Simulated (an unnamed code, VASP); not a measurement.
# Cross-check of ScBr3 between VASP and the unnamed code

Aim: how closely do two programs agree when they are given the same cell, functional and k mesh? The cell is generated by rule, not measured, and may not be a known phase. The cell is taken from a series of runs on this material, whose earlier steps may have relaxed, scaled, displaced or heated it; both programs get it as it stands.

Method: plane waves, with VASP 6.6.1 beside it; PBE, in the unnamed code.

The structure was built from a prototype and need not be the compound's stable phase.

## (1) Starting point

It takes space group Pm-3m (No. 221, cubic). The conventional cell has a = 5.303 Å, b = 5.303 Å, c = 5.303 Å, α = 90.00°, β = 90.00°, γ = 90.00°. Sc has 6 Br at 2.65 Å nearest. Nearest to Br lie 2 Sc at 2.65 Å. Farther neighbours and most contacts between anions are not listed.

## (2) VASP: zone-centre phonons, PBE

Second derivatives magnify differences that forces hide, and they need a tight electronic threshold.

Lines of VASP's logs that name or quote its potential files are left out.

The input, INCAR:

```
SYSTEM = ScBr3
PREC = Accurate
ENCUT = 500
EDIFF = 1E-08
NELM = 120
ISMEAR = 0
SIGMA = 0.01
LREAL = .FALSE.
ALGO = Normal
GGA = PE
NBANDS = 22
LASPH = .TRUE.
LORBIT = 11
LWAVE = .FALSE.
LCHARG = .FALSE.
ISIF = 2
IBRION = 8
GGA_COMPAT = .FALSE.
EFERMI = MIDGAP
KPAR = 2
```

The input, POSCAR:

```
ScBr3
1.0
    5.3026677819      0.0000000000      0.0000000000
    0.0000000000      5.3026677819      0.0000000000
    0.0000000000      0.0000000000      5.3026677819
Sc Br
1 3
Direct
    0.0000000000      0.0000000000      0.0000000000
    0.5000000000      0.0000000000      0.0000000000
    0.0000000000      0.5000000000      0.0000000000
    0.0000000000      0.0000000000      0.5000000000
```

The input, KPOINTS:

```
Automatic mesh
0
Gamma
6 6 6
0 0 0
```

Potentials, in the order of the species: Sc_sv and Br (PBE family, release 64).

Started as:

```bash
> mpirun -np 2 vasp_std
```

Numbers of over 12 decimals in the logs are rounded to 6 here.

What it wrote:

```text
[banner, memory and clock lines left out]
running    2 mpi-ranks, on    1 nodes
 distrk:  each k-point on    1 cores,    2 groups
 distr:  one band on    1 cores,    1 groups

 POSCAR found type information on POSCAR ScBr
 POSCAR found :  2 types and       4 ions
 LDA part: xc-table for (Slater+PW92), standard interpolation
 POSCAR, INCAR and KPOINTS ok, starting setup
 FFT: planning ... GRIDC
 FFT: planning ... GRID_SOFT
 FFT: planning ... GRID
 WAVECAR not read
 entering main loop
       N       E                     dE             d eps       ncg     rms          rms(c)
DAV:   1     0.321832694476E+03    0.32183E+03   -0.12548E+04   904   0.122E+03
DAV:   2     0.215373767222E+02   -0.30030E+03   -0.28865E+03  1072   0.348E+02
DAV:   3    -0.179485029036E+02   -0.39486E+02   -0.38321E+02  1288   0.117E+02
DAV:   4    -0.199550047202E+02   -0.20065E+01   -0.20030E+01  1186   0.301E+01
DAV:   5    -0.200119551552E+02   -0.56950E-01   -0.56900E-01  1132   0.513E+00    0.797E+00
DAV:   6    -0.175596129526E+02    0.24523E+01   -0.40687E+00  1248   0.228E+01    0.293E+00
DAV:   7    -0.174882073718E+02    0.71406E-01   -0.39505E-01  1394   0.669E+00    0.159E+00
DAV:   8    -0.175323181614E+02   -0.44111E-01   -0.29259E-01  1276   0.786E+00    0.131E+00
DAV:   9    -0.174756415407E+02    0.56677E-01   -0.12479E-01  1264   0.562E+00    0.272E-01
DAV:  10    -0.174748708933E+02    0.77065E-03   -0.39953E-03  1248   0.632E-01    0.135E-01
DAV:  11    -0.174744153884E+02    0.45550E-03   -0.81096E-04  1218   0.461E-01    0.371E-02
DAV:  12    -0.174743959546E+02    0.19434E-04   -0.60564E-05  1058   0.622E-02    0.164E-02
DAV:  13    -0.174743879416E+02    0.80130E-05   -0.21369E-05  1250   0.318E-02    0.768E-03
DAV:  14    -0.174743879474E+02   -0.57503E-08   -0.14857E-06  1332   0.164E-02    0.319E-03
DAV:  15    -0.174743882573E+02   -0.30989E-06   -0.25368E-07  1290   0.779E-03    0.126E-03
DAV:  16    -0.174743881259E+02    0.13142E-06   -0.11914E-07  1344   0.494E-03    0.176E-04
DAV:  17    -0.174743881370E+02   -0.11154E-07   -0.42819E-09   746   0.100E-03    0.255E-04
DAV:  18    -0.174743881169E+02    0.20091E-07   -0.24189E-09   758   0.964E-04    0.837E-05
DAV:  19    -0.174743881164E+02    0.54069E-09   -0.95000E-10   644   0.292E-04
   1 F= -.17474388E+02 E0= -.17474388E+02  d E =0.000000E+00
 Linear response reoptimize wavefunctions to high precision
DAV:   1    -0.174743881153E+02    0.11096E-08   -0.20663E-10   680   0.235E-04
DAV:   2    -0.174743881153E+02   -0.24102E-10   -0.81711E-11   608   0.811E-05
 Linear response DOF=           3
 Linear response progress:
  Degree of freedom:   1/  3
       N       E                     dE             d eps       ncg     rms          rms(c)
RMM:   1    -0.806511486456E+00   -0.80651E+00   -0.67875E+01  1912   0.125E+02
RMM:   2    -0.796027195100E+00    0.10484E-01   -0.13646E-01  2434   0.353E+00    0.156E-01
RMM:   3    -0.797538160492E+00   -0.15110E-02   -0.22332E-02  2633   0.964E-01    0.707E-02
RMM:   4    -0.795794859835E+00    0.17433E-02   -0.15675E-03  2962   0.265E-01    0.361E-02
RMM:   5    -0.795375473715E+00    0.41939E-03   -0.37204E-04  3103   0.106E-01    0.104E-02
RMM:   6    -0.795449916836E+00   -0.74443E-04   -0.16331E-05  3026   0.323E-02    0.809E-03
RMM:   7    -0.795538100688E+00   -0.88184E-04   -0.55915E-06  3046   0.155E-02    0.158E-03
RMM:   8    -0.795534655630E+00    0.34451E-05   -0.22196E-07  3206   0.411E-03    0.952E-04
RMM:   9    -0.795564651502E+00   -0.29996E-04   -0.11781E-08  2936   0.200E-03    0.249E-04
RMM:  10    -0.795560636047E+00    0.40155E-05    0.47145E-08  3428   0.653E-04    0.101E-04
RMM:  11    -0.795559568068E+00    0.10680E-05    0.14425E-09  3084   0.309E-04    0.321E-05
RMM:  12    -0.795558858153E+00    0.70992E-06    0.10136E-08  3404   0.122E-04    0.812E-06
RMM:  13    -0.795558775708E+00    0.82445E-07    0.28182E-09  3198   0.491E-05    0.277E-06
RMM:  14    -0.795558767112E+00    0.85958E-08    0.29980E-10  3315   0.256E-05    0.177E-06
 first order change of Fermi-energy   0.89110E-03
 force on displaced ion       1 direction 1 :  -1.121  -0.000  -0.000
 Linear response progress:
  Degree of freedom:   2/  3
       N       E                     dE             d eps       ncg     rms          rms(c)
RMM:   1    -0.152977168805E+00   -0.15298E+00    0.82594E-02  3717   0.189E+00
RMM:   2    -0.151200601854E+00    0.17766E-02   -0.28920E-03  2680   0.585E-01    0.135E-01
RMM:   3    -0.152045205905E+00   -0.84460E-03   -0.17124E-03  2923   0.209E-01    0.610E-02
RMM:   4    -0.152916902382E+00   -0.87170E-03   -0.51192E-04  2773   0.123E-01    0.171E-02
RMM:   5    -0.152932080249E+00   -0.15178E-04   -0.57365E-05  3146   0.479E-02    0.104E-02
RMM:   6    -0.152932874736E+00   -0.79449E-06   -0.85523E-06  2959   0.165E-02    0.287E-03
RMM:   7    -0.152983937072E+00   -0.51062E-04   -0.16510E-06  2816   0.711E-03    0.197E-03
RMM:   8    -0.152979165203E+00    0.47719E-05   -0.30104E-07  3080   0.291E-03    0.445E-04
RMM:   9    -0.152976626721E+00    0.25385E-05   -0.34237E-08  3308   0.818E-04    0.232E-04
RMM:  10    -0.152977294053E+00   -0.66733E-06   -0.77840E-09  3064   0.352E-04    0.457E-05
RMM:  11    -0.152976948138E+00    0.34592E-06    0.19681E-09  3269   0.110E-04    0.228E-05
RMM:  12    -0.152976735597E+00    0.21254E-06   -0.10363E-09  2993   0.614E-05    0.171E-05
RMM:  13    -0.152976892504E+00   -0.15691E-06   -0.20092E-09  2870   0.326E-05    0.441E-06
RMM:  14    -0.152976970964E+00   -0.78461E-07   -0.53447E-09  3157   0.184E-05    0.111E-06
RMM:  15    -0.152976970128E+00    0.83612E-09   -0.50331E-09  2955   0.854E-06    0.153E-06
 first order change of Fermi-energy  -0.12100E-02
 force on displaced ion       2 direction 1 :  -4.526   0.000  -0.000
 Linear response progress:
  Degree of freedom:   3/  3
       N       E                     dE             d eps       ncg     rms          rms(c)
RMM:   1    -0.149113381945E+00   -0.14911E+00    0.63736E-02  5511   0.145E+00
RMM:   2    -0.147947223217E+00    0.11662E-02   -0.41912E-03  4347   0.373E-01    0.347E-02
RMM:   3    -0.148287197008E+00   -0.33997E-03   -0.68456E-04  4756   0.114E-01    0.215E-02
RMM:   4    -0.148532063756E+00   -0.24487E-03   -0.80167E-05  4830   0.357E-02    0.852E-03
RMM:   5    -0.148659348995E+00   -0.12729E-03   -0.10069E-05  4946   0.136E-02    0.229E-03
RMM:   6    -0.148646265137E+00    0.13084E-04   -0.12567E-06  5072   0.415E-03    0.743E-04
RMM:   7    -0.148650238780E+00   -0.39736E-05   -0.12638E-07  5251   0.145E-03    0.237E-04
RMM:   8    -0.148651910842E+00   -0.16721E-05   -0.26999E-08  4759   0.626E-04    0.751E-05
RMM:   9    -0.148651831712E+00    0.79130E-07   -0.28402E-09  5096   0.246E-04    0.373E-05
RMM:  10    -0.148651668981E+00    0.16273E-06   -0.81181E-10  5134   0.818E-05    0.102E-05
RMM:  11    -0.148651932850E+00   -0.26387E-06   -0.63606E-10  4883   0.412E-05    0.536E-06
RMM:  12    -0.148651918205E+00    0.14645E-07    0.99645E-10  5264   0.172E-05    0.265E-06
RMM:  13    -0.148651889672E+00    0.28533E-07   -0.15916E-09  4936   0.120E-05    0.868E-07
RMM:  14    -0.148651898982E+00   -0.93100E-08   -0.18368E-09  3876   0.833E-06    0.301E-07
 first order change of Fermi-energy  -0.92517E-04
 force on displaced ion       2 direction 2 :   0.000  -0.743   0.000
 Linear response finished
```

From OUTCAR (step 2):

```text
ion  position               nearest neighbor table
   1  0.000  0.000  0.000-   2 2.65   3 2.65   4 2.65   4 2.65   3 2.65   2 2.65
   2  0.500  0.000  0.000-   1 2.65   1 2.65
   3  0.000  0.500  0.000-   1 2.65   1 2.65
   4  0.000  0.000  0.500-   1 2.65   1 2.65

  LATTYP: Found a simple cubic cell.
 ALAT       =     5.3026677819

 Subroutine GETGRP returns: Found 48 space group operations
 (whereof 48 operations were pure point group operations)

The static configuration has the point symmetry O_h .

 Found     20 irreducible k-points:

   k-points           NKPTS =     20   k-points in BZ     NKDIM =     20   number of bands    NBANDS=     22

   dimension x,y,z NGX =    40 NGY =   40 NGZ =   40
   dimension x,y,z NGXF=    80 NGYF=   80 NGZF=   80

   ENCUT  =  500.0 eV  36.75 Ry    6.06 a.u.   9.67  9.67  9.67*2*pi/ulx,y,z

   NELECT =      32.0000    total number of electrons

 k-points in reciprocal lattice and weights: Automatic mesh
   0.00000000  0.00000000  0.00000000       0.005
   0.16666667  0.00000000  0.00000000       0.028
   0.33333333  0.00000000  0.00000000       0.028
   0.50000000  0.00000000  0.00000000       0.014
   0.16666667  0.16666667  0.00000000       0.056
   0.33333333  0.16666667  0.00000000       0.111
   0.50000000  0.16666667  0.00000000       0.056
   0.33333333  0.33333333  0.00000000       0.056
   0.50000000  0.33333333  0.00000000       0.056
[...]
0.50000000  0.50000000  0.33333333       0.028
   0.50000000  0.50000000  0.50000000       0.005

 average (electrostatic) potential at core
       1 -52.4717       2 -65.4283       3 -65.4283       4 -65.4283

  Total        0.0677988      0.0677988      0.0677988     -0.0000000     -0.0000000     -0.0000000
  in kB        0.7285332      0.7285332      0.7285332     -0.0000000     -0.0000000     -0.0000000
  external PRESSURE =       0.7285332 kB  Pullay stress =       0.0000000 kB

  energy-cutoff  :      500.00
  volume of cell :      149.10
      direct lattice vectors                 reciprocal lattice vectors
     5.302667782  0.000000000  0.000000000     0.188584320  0.000000000  0.000000000
     0.000000000  5.302667782  0.000000000     0.000000000  0.188584320  0.000000000
     0.000000000  0.000000000  5.302667782     0.000000000  0.000000000  0.188584320

 POSITION                                       TOTAL-FORCE (eV/Angst)
 -----------------------------------------------------------------------------------
      0.00000      0.00000      0.00000         0.000000      0.000000      0.000000
      2.65133      0.00000      0.00000         0.000000      0.000000      0.000000
      0.00000      2.65133      0.00000         0.000000      0.000000      0.000000
      0.00000      0.00000      2.65133         0.000000      0.000000      0.000000
 -----------------------------------------------------------------------------------
    total drift:                               -0.000000     -0.000000     -0.000000

 Eigenvectors and eigenvalues of the dynamical matrix
 ----------------------------------------------------

   1 f  =    4.547675 THz    28.573888 2PiTHz  151.694126 cm-1    18.807666 meV
             X         Y         Z           dx          dy          dz
      0.000000  0.000000  0.000000     0.010221   -0.482793   -0.000000
      2.651334  0.000000  0.000000    -0.017242   -0.227203   -0.000000
      0.000000  2.651334  0.000000     0.004810    0.814384    0.000000
      0.000000  0.000000  2.651334     0.004810   -0.227203    0.000000

   2 f  =    4.547675 THz    28.573888 2PiTHz  151.694126 cm-1    18.807666 meV
             X         Y         Z           dx          dy          dz
      0.000000  0.000000  0.000000    -0.000000    0.000000   -0.482901
      2.651334  0.000000  0.000000     0.000000    0.000000   -0.227254
      0.000000  2.651334  0.000000    -0.000000   -0.000000   -0.227254
      0.000000  0.000000  2.651334    -0.000000    0.000000    0.814566

   3 f  =    4.547675 THz    28.573888 2PiTHz  151.694126 cm-1    18.807666 meV
             X         Y         Z           dx          dy          dz
      0.000000  0.000000  0.000000     0.482793    0.010221    0.000000
      2.651334  0.000000  0.000000    -0.814384    0.004810   -0.000000
      0.000000  2.651334  0.000000     0.227203   -0.017242   -0.000000
      0.000000  0.000000  2.651334     0.227203    0.004810    0.000000

   4 f  =    1.434358 THz     9.012340 2PiTHz   47.845046 cm-1     5.932027 meV
             X         Y         Z           dx          dy          dz
      0.000000  0.000000  0.000000    -0.421386   -0.664557   -0.000351
      2.651334  0.000000  0.000000    -0.129932    0.338828    0.000179
      0.000000  2.651334  0.000000     0.214846   -0.204913    0.000179
      0.000000  0.000000  2.651334     0.214846    0.338828   -0.000108

   5 f  =    1.434358 THz     9.012340 2PiTHz   47.845046 cm-1     5.932027 meV
             X         Y         Z           dx          dy          dz
      0.000000  0.000000  0.000000    -0.641822    0.406862    0.204278
      2.651334  0.000000  0.000000    -0.197902   -0.207441   -0.104152
      0.000000  2.651334  0.000000     0.327237    0.125454   -0.104152
      0.000000  0.000000  2.651334     0.327237   -0.207441    0.062988

   6 f  =    1.434358 THz     9.012340 2PiTHz   47.845046 cm-1     5.932027 meV
             X         Y         Z           dx          dy          dz
      0.000000  0.000000  0.000000     0.172338   -0.109678    0.759916
      2.651334  0.000000  0.000000     0.053139    0.055920   -0.387448
      0.000000  2.651334  0.000000    -0.087868   -0.033819   -0.387448
      0.000000  0.000000  2.651334    -0.087868    0.055920    0.234316

   7 f  =    1.321658 THz     8.304221 2PiTHz   44.085760 cm-1     5.465935 meV
             X         Y         Z           dx          dy          dz
      0.000000  0.000000  0.000000    -0.000000   -0.000000    0.000000
      2.651334  0.000000  0.000000    -0.000000    0.234088   -0.564770
      0.000000  2.651334  0.000000     0.355300   -0.000000    0.564770
      0.000000  0.000000  2.651334    -0.355300   -0.234088    0.000000

   8 f  =    1.321658 THz     8.304221 2PiTHz   44.085760 cm-1     5.465935 meV
             X         Y         Z           dx          dy          dz
      0.000000  0.000000  0.000000     0.000000   -0.000000    0.000000
      2.651334  0.000000  0.000000     0.000000   -0.506644   -0.395467
      0.000000  2.651334  0.000000    -0.294817   -0.000000    0.395467
      0.000000  0.000000  2.651334     0.294817    0.506644   -0.000000

   9 f  =    1.321658 THz     8.304221 2PiTHz   44.085760 cm-1     5.465935 meV
             X         Y         Z           dx          dy          dz
      0.000000  0.000000  0.000000    -0.000000   -0.000000    0.000000
      2.651334  0.000000  0.000000    -0.000000   -0.434182    0.156974
      0.000000  2.651334  0.000000     0.535579   -0.000000   -0.156974
      0.000000  0.000000  2.651334    -0.535579    0.434182    0.000000

  10 f/i=    0.023731 THz     0.149107 2PiTHz    0.791585 cm-1     0.098144 meV
             X         Y         Z           dx          dy          dz
      0.000000  0.000000  0.000000    -0.383857    0.015935    0.002312
      2.651334  0.000000  0.000000    -0.526425    0.022235    0.003226
      0.000000  2.651334  0.000000    -0.535619    0.021853    0.003226
      0.000000  0.000000  2.651334    -0.535619    0.022235    0.003170

  11 f/i=    0.023731 THz     0.149107 2PiTHz    0.791585 cm-1     0.098144 meV
             X         Y         Z           dx          dy          dz
      0.000000  0.000000  0.000000    -0.015514   -0.380785    0.048659
      2.651334  0.000000  0.000000    -0.021276   -0.531332    0.067896
      0.000000  2.651334  0.000000    -0.021648   -0.522212    0.067896
      0.000000  0.000000  2.651334    -0.021648   -0.531332    0.066731

  12 f/i=    0.023731 THz     0.149107 2PiTHz    0.791585 cm-1     0.098144 meV
             X         Y         Z           dx          dy          dz
      0.000000  0.000000  0.000000    -0.004309   -0.048523   -0.381093
      2.651334  0.000000  0.000000    -0.005910   -0.067706   -0.531763
      0.000000  2.651334  0.000000    -0.006013   -0.066544   -0.531763
      0.000000  0.000000  2.651334    -0.006013   -0.067706   -0.522635

 ELASTIC MODULI CONTR FROM IONIC RELAXATION (kBar)
 Direction    XX          YY          ZZ          XY          YZ          ZX
 --------------------------------------------------------------------------------
 XX           0.0000      0.0000      0.0000      0.0000      0.0000      0.0000
 YY           0.0000      0.0000      0.0000      0.0000      0.0000      0.0000
 ZZ           0.0000      0.0000      0.0000      0.0000      0.0000      0.0000
 XY           0.0000      0.0000      0.0000      0.0000      0.0000      0.0000
 YZ           0.0000      0.0000      0.0000      0.0000      0.0000      0.0000
 ZX           0.0000      0.0000      0.0000      0.0000      0.0000      0.0000
 --------------------------------------------------------------------------------
```

(Continued in part 2 of 2.)

[Lines on the potential files, build, host, timing and source positions are cut from VASP's logs without a mark.]

[Logs are printed without paths, hosts, clocks, repeated set-up lines and the standing remarks that a program may print on its own settings, such as how far it seeks lower states.]

[Hosts, paths, dates, database ids (printed as entryN), source tags and the programs' standing remarks are cut or masked in the printed files.]

[VASP runs that did not converge can be left out without a line of their own.]
